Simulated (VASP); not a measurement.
Method: PBE GGA with D3 dispersion (zero damping), VASP's PBE PAW potentials (set 64) (plane waves; VASP).

VASP ran on this input.

File KPOINTS:
```
Automatic mesh
0
Gamma
8 8 8
0 0 0
```

File POSCAR:
```
Li2O
1
    0.0000000000     2.2529536192     2.2529536192
    2.2529536192     0.0000000000     2.2529536192
    2.2529536192     2.2529536192     0.0000000000
Li O
2 1
Direct
  0.2500000000   0.2500000000   0.2500000000
  0.7500000000   0.7500000000   0.7500000000
  0.0000000000   0.0000000000   0.0000000000
```

### INCAR
```
# general
SYSTEM  =  Li2O
PREC    =  Accurate
ENCUT   =  520
LREAL   =  .FALSE.
LASPH   =  .TRUE.

# electronic loop
EDIFF   =  1E-7
NELM    =  100
ALGO    =  Normal

# smearing
ISMEAR  =  0
SIGMA   =  0.05

# functional
GGA     =  PE
IVDW    =  11

# ions
ISIF    =  2

# output
LWAVE   =  .FALSE.
LCHARG  =  .FALSE.
```

POTCAR, in this order: Li_sv O (PBE.64 set). Program: vasp_std.

### Question
What will the output report for the number of irreducible k-points (NKPTS), largest plane-wave count, number of space-group operations, FFT grid (NGX, NGY, NGZ)?

### Answer

```
Quantity                                      Result
--------------------------------------  ------------
number of irreducible k-points (NKPTS)            29
largest plane-wave count                         636
number of space-group operations                  48
FFT grid (NGX, NGY, NGZ)                24 × 24 × 24
```

The compound is Li2O in the antifluorite structure. This cell is one point of a volume scan, at 0.97 of the reference volume.
